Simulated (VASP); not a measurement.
**LuSi2Pt2: single point with PBE**

LuSi2Pt2, a slab with vacuum:

```
Si Lu Pt
1.0
     4.21746    0.00000    0.00000
     2.04501    5.43103    0.00000
     0.00000    0.00000   23.13771
Si Lu Pt
6 3 6
Direct
  0.22302 0.53349 0.14399
  0.06716 0.77514 0.31649
  0.86599 0.21155 0.48348
  0.58932 0.75455 0.02531
  0.40567 0.13003 0.18893
  0.32984 0.41861 0.34214
  0.93645 0.14118 0.08304
  0.76493 0.44407 0.24705
  0.59964 0.78119 0.41577
  0.21096 0.58884 0.03949
  0.03414 0.87348 0.20357
  0.90748 0.18713 0.36869
  0.63116 0.74122 0.12395
  0.46311 0.04893 0.29408
  0.31969 0.33645 0.44893
```

The cell was built by a generator and needn't be a form met in nature.

```yaml
Program: VASP 6.6.1
Task: single point
Functional: PBE
Potentials_or_basis: VASP PAW PBE potentials, release 64 (Si, Lu, Pt)
Cutoff: 520 eV
k_mesh: 4 × 3 × 1
Occupations: fermi-dirac, width 0.05 eV
Spin: no spin polarisation
Dipole_correction: no
Further_INCAR_settings: LREAL = Auto; ALGO = Fast; EDIFF = 1e-06; NBANDS = 92
```

```
Largest force          : 4.582 eV/Å
Band gap on the k mesh : none (metal or under the smearing width)
```

Forces on the atoms (eV/Å):
```
Si   0.236 -1.684 -0.442
Si   0.000  4.239 -1.741
Si   0.721  0.107 -0.518
Si   2.536  0.942 -2.065
Si   0.291 -0.512 -0.566
Si  -0.361 -2.639  2.641
Lu  -0.222  0.270  0.095
Lu   0.143  0.453 -0.165
Lu  -0.068 -0.131 -0.076
Pt  -2.593 -0.743  1.355
Pt   0.085  1.074  1.677
Pt   0.147 -0.031  0.788
Pt  -0.324  0.174  1.216
Pt  -0.111 -1.392 -1.371
Pt  -0.481 -0.126 -0.830
```

Levels at points of the mesh, in eV from the Fermi level:
| k point | band 76 | band 77 | band 78 | band 79 | band 80 | band 81 | band 82 | band 83 | band 84 | band 85 |
| --- | --- | --- | --- | --- | --- | --- | --- | --- | --- | --- |
| (0.00, 0.00, 0.00) | -0.70 | -0.62 | -0.53 | -0.39 | -0.28 | 0.00 | 0.79 | 0.94 | 1.26 | 1.56 |
| (0.50, 0.00, 0.00) | -1.01 | -0.94 | -0.72 | -0.50 | -0.33 | 0.12 | 0.37 | 0.58 | 0.88 | 1.03 |

Wall time 36 min on 1 thread of AMD EPYC 9R14 (Zen 4), with other jobs on the host, peak memory 0.71 GiB.

Caveat: the k mesh is coarse (spacing up to 0.40 Å⁻¹), so the values aren't converged. Spin-orbit coupling is left out, which matters for the levels of Lu, Pt.
